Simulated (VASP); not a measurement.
OSZICAR of a VASP run on HgSe (zinc blende):

File OSZICAR:
```
       N       E                     dE             d eps       ncg     rms          rms(c)
DAV:   1     0.112871506393E+03    0.11287E+03   -0.83830E+03  1222   0.120E+03
DAV:   2     0.152592549178E+01   -0.11135E+03   -0.10558E+03  1377   0.274E+02
DAV:   3    -0.366611939837E+01   -0.51920E+01   -0.51655E+01  1462   0.601E+01
DAV:   4    -0.369725489582E+01   -0.31135E-01   -0.31127E-01  1307   0.490E+00
DAV:   5    -0.369745388368E+01   -0.19899E-03   -0.19898E-03  1472   0.368E-01    0.589E+00
DAV:   6    -0.340698650225E+01    0.29047E+00   -0.60459E-01  1749   0.107E+01    0.479E+00
DAV:   7    -0.340281533610E+01    0.41712E-02   -0.11216E-01  1332   0.267E+00    0.228E+00
DAV:   8    -0.340439565940E+01   -0.15803E-02   -0.12169E-02  1262   0.150E+00    0.185E-01
DAV:   9    -0.340457527382E+01   -0.17961E-03   -0.17925E-03  1447   0.588E-01    0.590E-02
DAV:  10    -0.340467243798E+01   -0.97164E-04   -0.21909E-04  1267   0.187E-01    0.407E-02
DAV:  11    -0.340473151910E+01   -0.59081E-04   -0.15337E-04  1252   0.117E-01    0.207E-02
DAV:  12    -0.340472842218E+01    0.30969E-05   -0.13928E-05  1382   0.526E-02    0.735E-03
DAV:  13    -0.340472925560E+01   -0.83341E-06   -0.19867E-06  1257   0.940E-03    0.396E-03
DAV:  14    -0.340472975555E+01   -0.49995E-06   -0.10035E-06  1247   0.783E-03    0.203E-03
DAV:  15    -0.340472978127E+01   -0.25718E-07   -0.13086E-08  1091   0.104E-03
   1 F= -.34047298E+01 E0= -.34047911E+01  d E =0.183897E-03
```

Which electronic solver shows in the log?

It is blocked Davidson (ALGO = Normal, or the opening steps of other solvers). The INCAR had ALGO = Normal.

Can the final energy be trusted as converged?

Self-consistency was reached. It stopped with EDIFF = 1E-7, NELM = 100 (RPBE GGA, plane waves, VASP's PBE PAW potentials (set 64)).

The compound is HgSe in the zinc blende structure. This cell is one point of a volume scan, at 1.03 of the reference volume.
